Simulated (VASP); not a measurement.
OSZICAR of a VASP run on MgSe (rock salt):

**OSZICAR**
```
       N       E                     dE             d eps       ncg     rms          rms(c)
DAV:   1     0.128958305314E+02    0.12896E+02   -0.35758E+03   480   0.784E+02
DAV:   2    -0.169426272596E+02   -0.29838E+02   -0.29245E+02   624   0.108E+02
DAV:   3    -0.178177644188E+02   -0.87514E+00   -0.87514E+00   584   0.254E+01
DAV:   4    -0.178199879665E+02   -0.22235E-02   -0.22235E-02   728   0.142E+00
DAV:   5    -0.178199887935E+02   -0.82699E-06   -0.82707E-06   552   0.242E-02    0.454E+00
DAV:   6    -0.118694043192E+02    0.59506E+01   -0.14789E+00   464   0.160E+01    0.175E+00
DAV:   7    -0.118901493166E+02   -0.20745E-01   -0.95289E-01   512   0.935E+00    0.155E+00
DAV:   8    -0.120881144255E+02   -0.19797E+00   -0.22673E-01   464   0.772E+00    0.111E+00
DAV:   9    -0.121346103522E+02   -0.46496E-01   -0.32393E-01   464   0.611E+00    0.489E-01
DAV:  10    -0.121285211215E+02    0.60892E-02   -0.13697E-01   464   0.468E+00    0.445E-01
DAV:  11    -0.121515339492E+02   -0.23013E-01   -0.25928E-02   488   0.229E+00    0.431E-01
DAV:  12    -0.121510551555E+02    0.47879E-03   -0.89483E-03   496   0.125E+00    0.215E-01
DAV:  13    -0.121582351494E+02   -0.71800E-02   -0.63044E-03   464   0.757E-01    0.634E-02
DAV:  14    -0.121584685412E+02   -0.23339E-03   -0.35591E-04   520   0.224E-01    0.285E-02
DAV:  15    -0.121584608676E+02    0.76736E-05   -0.13591E-05   584   0.308E-02    0.301E-02
DAV:  16    -0.121584176076E+02    0.43260E-04   -0.15470E-05   472   0.578E-02    0.495E-02
DAV:  17    -0.121584741820E+02   -0.56574E-04   -0.27866E-05   464   0.726E-02    0.295E-03
DAV:  18    -0.121584753456E+02   -0.11636E-05   -0.30237E-06   496   0.245E-02    0.311E-03
DAV:  19    -0.121584756719E+02   -0.32631E-06   -0.92822E-08   584   0.405E-03    0.247E-03
DAV:  20    -0.121584761499E+02   -0.47801E-06   -0.31509E-07   472   0.470E-03    0.840E-04
DAV:  21    -0.121584760731E+02    0.76834E-07   -0.49512E-08   400   0.324E-03
   1 F= -.12158476E+02 E0= -.12158476E+02  d E =-.594632E-17
```

### Question
Which electronic solver shows in the log?

### Answer
It is blocked Davidson (ALGO = Normal, or the opening steps of other solvers). The INCAR had ALGO = Normal.

### Question
Can the final energy be trusted as converged?

### Answer
Self-consistency was reached. It stopped with EDIFF = 1E-7, NELM = 100 (MS2 meta-GGA, plane waves, VASP's PBE PAW potentials (set 64)).

The compound is MgSe in the rock salt structure. It was relaxed first.
